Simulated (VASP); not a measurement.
These are PBE GGA, VASP's PBE PAW potentials (set 64) (plane waves; VASP) values and carry that method's errors.

Input for VASP

File KPOINTS:
```
Automatic mesh
0
Gamma
12 12 1
0 0 0
```

**INCAR**
```
# general
SYSTEM  = Nb2C
PREC    = Accurate
ENCUT   = 400   # plane-wave cut-off (eV)
LREAL   = .FALSE.   # projection in real space or not
LASPH   = .TRUE.

# electronic loop
EDIFF   = 1E-6   # SCF stop (eV)
NELM    = 100   # most electronic steps
ALGO    = Normal   # blocked Davidson
LMAXMIX = 4

# smearing
ISMEAR  = -1   # Fermi-Dirac
SIGMA   = 0.1   # width (eV)

# functional
GGA     = PE

# ions
ISIF    = 2

# output
LWAVE   = .FALSE.
LCHARG  = .FALSE.
```

### POSCAR
```
Nb2C
1
    2.9785830000     0.0000000000     0.0000000000
   -1.4892910000     2.5795280000     0.0000000000
    0.0000000000     0.0000000000    16.4711850000
C Nb
1 2
Direct
  0.0000000000   0.0000000000   0.5000000000
  0.3333330000   0.6666670000   0.5750150000
  0.6666670000   0.3333330000   0.4249850000
```

POTCAR, in this order: C Nb_sv (PBE.64 set). Program: vasp_std.

The cell holds a wide vacuum, so values per volume refer to the whole cell.

Q: Predict the energy per atom (σ→0), largest force, band gap (on the k-mesh).

A: 
```
Item                                                        Result
------------------------  ----------------------------------------
energy per atom (σ→0)                               -9475 meV/atom
band gap (on the k-mesh)  none (metal, semimetal or under 0.01 eV)
largest force                                           0.181 eV/Å
```

**OSZICAR**
```
...
DAV:  14    -0.284740436491E+02   -0.16305E-03   -0.47092E-05   966   0.418E-02    0.103E-02
DAV:  15    -0.284742317479E+02   -0.18810E-03   -0.33628E-05   702   0.230E-02    0.931E-03
DAV:  16    -0.284743242390E+02   -0.92491E-04   -0.12423E-05   876   0.224E-02    0.485E-03
DAV:  17    -0.284743763278E+02   -0.52089E-04   -0.72613E-06   822   0.175E-02    0.333E-03
DAV:  18    -0.284743862072E+02   -0.98794E-05   -0.45748E-07   580   0.530E-03    0.185E-03
DAV:  19    -0.284743970371E+02   -0.10830E-04   -0.12067E-06   586   0.559E-03    0.909E-04
DAV:  20    -0.284743971999E+02   -0.16282E-06   -0.96976E-08   505   0.292E-03
   1 F= -.28474397E+02 E0= -.28425373E+02  d E =-.980489E-01
```

The cell is a sheet with vacuum, built from a generated structure with its in-plane lattice scaled by 0.98. It was not relaxed, so the energy and force are those of a strained sheet, not of equilibrium Nb2C.
